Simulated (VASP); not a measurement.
Input:

```
SrZn2Sb2
1.0
    4.51286     0.00000     0.00000
   -2.25643     3.90825     0.00000
    0.00000     0.00000     7.73990
Sr Zn Sb
1 2 2
Direct
  0.00000   0.00000   0.00000
  0.66667   0.33333   0.36615
  0.33333   0.66667   0.63385
  0.33333   0.66667   0.27203
  0.66667   0.33333   0.72797
```

These are PBE GGA, VASP's PBE PAW potentials (set 64) (plane waves; VASP) values and carry that method's errors. Run with 400 eV cut-off, 7×7×4 Γ-centred mesh, first-order Methfessel-Paxton smearing of 0.10 eV, potentials Sr_sv Zn Sb.

Problem. Which forces act on the atoms, in eV/Å?

Solution. 
| atom | Fx | Fy | Fz |
|---|---|---|---|
| Sr1 | 0.000 | 0.000 | 0.000 |
| Zn2 | 0.000 | 0.000 | -0.013 |
| Zn3 | 0.000 | 0.000 | 0.013 |
| Sb4 | 0.000 | 0.000 | -0.107 |
| Sb5 | 0.000 | 0.000 | 0.107 |

Problem. Give the stress tensor in GPa (positive for a compressed cell).

Solution. 
```
1.31  0.00  0.00
0.00  1.31  0.00
0.00  0.00  0.64
```
The pressure is its mean diagonal, 1.09 GPa.

The structure comes from a computed database's SrZn2Sb2 entry (P-3m1); how it stands against other phases isn't given here. The cell was not relaxed at this level.
